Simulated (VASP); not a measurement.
Input for VASP

POSCAR:
```
NaF
1
    0.0000000000     2.3150000000     2.3150000000
    2.3150000000     0.0000000000     2.3150000000
    2.3150000000     2.3150000000     0.0000000000
Na F
1 1
Selective dynamics
Direct
 -0.0151187905   0.0151187905   0.0367170626 F F F
  0.5000000000   0.5000000000   0.5000000000 F F F
```

### INCAR
```
SYSTEM = NaF
PREC = Accurate
ENCUT = 520
EDIFF = 1E-6
NELM = 100
ALGO = Normal
LREAL = .FALSE.
LASPH = .TRUE.
ISMEAR = 0
SIGMA = 0.05
GGA = PE
LWAVE = .FALSE.
LCHARG = .FALSE.
ISIF = 2
IBRION = 2
NSW = 40
EDIFFG = -0.01
```

KPOINTS:
```
Automatic mesh
0
Gamma
7 7 7
0 0 0
```

POTCAR, in this order: Na_pv F (PBE.64 set). Program: vasp_std.

The run wrote:

File standard output:
```
 POSCAR found type information on POSCAR NaF
 POSCAR found :  2 types and       2 ions
 Reading from existing POTCAR
 Reading from existing POTCAR
 LDA part: xc-table for (Slater+PW92), standard interpolation
 POSCAR, INCAR and KPOINTS ok, starting setup
 WAVECAR not read
 entering main loop
       N       E                     dE             d eps       ncg     rms          rms(c)
DAV:   1     0.110167390723E+03    0.11017E+03   -0.76150E+03  2218   0.162E+03
DAV:   2    -0.281438915329E+01   -0.11298E+03   -0.10417E+03  2361   0.368E+02
DAV:   3    -0.937848210119E+01   -0.65641E+01   -0.65420E+01  2539   0.900E+01
DAV:   4    -0.944193583616E+01   -0.63454E-01   -0.63442E-01  2428   0.933E+00
DAV:   5    -0.944260950960E+01   -0.67367E-03   -0.67366E-03  2488   0.101E+00    0.545E+00
DAV:   6    -0.854708880337E+01    0.89552E+00   -0.38700E+00  2639   0.191E+01    0.184E+00
DAV:   7    -0.853702134822E+01    0.10067E-01   -0.31370E-02  2260   0.258E+00    0.105E+00
DAV:   8    -0.853834770508E+01   -0.13264E-02   -0.28160E-02  2224   0.421E+00    0.120E-01
DAV:   9    -0.853916595584E+01   -0.81825E-03   -0.38284E-03  2485   0.674E-01    0.799E-02
DAV:  10    -0.853911070195E+01    0.55254E-04   -0.45227E-04  2272   0.321E-01    0.142E-02
DAV:  11    -0.853910824212E+01    0.24598E-05   -0.15926E-05  2569   0.681E-02    0.304E-03
DAV:  12    -0.853910835583E+01   -0.11371E-06   -0.10803E-06  2290   0.153E-02
   1 F= -.85391084E+01 E0= -.85391084E+01  d E =-.853911E+01
 reached required accuracy - stopping structural energy minimisation
```

OUTCAR:
```
------------------------ aborting loop because EDIFF is reached ----------------------------------------
  FORCE on cell =-STRESS in cart. coord.  units (eV):
  Direction    XX          YY          ZZ          XY          YZ          ZX
  --------------------------------------------------------------------------------------
  Total        0.5839839      0.3572758      0.3112963     -0.0274682      0.0000000      0.0000000
  in kB       37.7075630     23.0691278     20.1002539     -1.7736062      0.0000000      0.0000000
  external PRESSURE =      26.9589816 kB  Pullay stress =       0.0000000 kB
  volume of cell :       24.81
      direct lattice vectors                 reciprocal lattice vectors
     0.000000000  2.315000000  2.315000000    -0.215982721  0.215982721  0.215982721
     2.315000000  0.000000000  2.315000000     0.215982721 -0.215982721  0.215982721
     2.315000000  2.315000000  0.000000000     0.215982721  0.215982721 -0.215982721
  FREE ENERGIE OF THE ION-ELECTRON SYSTEM (eV)
  ---------------------------------------------------
  free  energy   TOTEN  =        -8.5391083558 eV

  energy  without entropy=       -8.5391083558  energy(sigma->0) =       -8.53910836

 reached required accuracy - stopping structural energy minimisation
```
(Selected blocks of OUTCAR.)

Question: The run ends quietly. Is anything wrong with it?

Answer: The cause: selective dynamics freezes every atom. The run ends without an error. Against the sound run, the energy per atom (σ→0) rises by 0.011 eV/atom; the pressure rises by 0.53 GPa; the band gap stays essentially unchanged. To mend it, correct POSCAR.
**POSCAR**
```
NaF
1
    0.0000000000     2.3150000000     2.3150000000
    2.3150000000     0.0000000000     2.3150000000
    2.3150000000     2.3150000000     0.0000000000
Na F
1 1
Direct
 -0.0151187905   0.0151187905   0.0367170626
  0.5000000000   0.5000000000   0.5000000000
```
The mended run (PBE GGA, plane waves, VASP's PBE PAW potentials (set 64)) converges, and its OSZICAR ends with
```
   5 F= -.85605622E+01 E0= -.85605622E+01  d E =-.180247E-04
```

The compound is NaF in the rock salt structure. The cell was not relaxed at this level, atoms are displaced from their ideal sites.
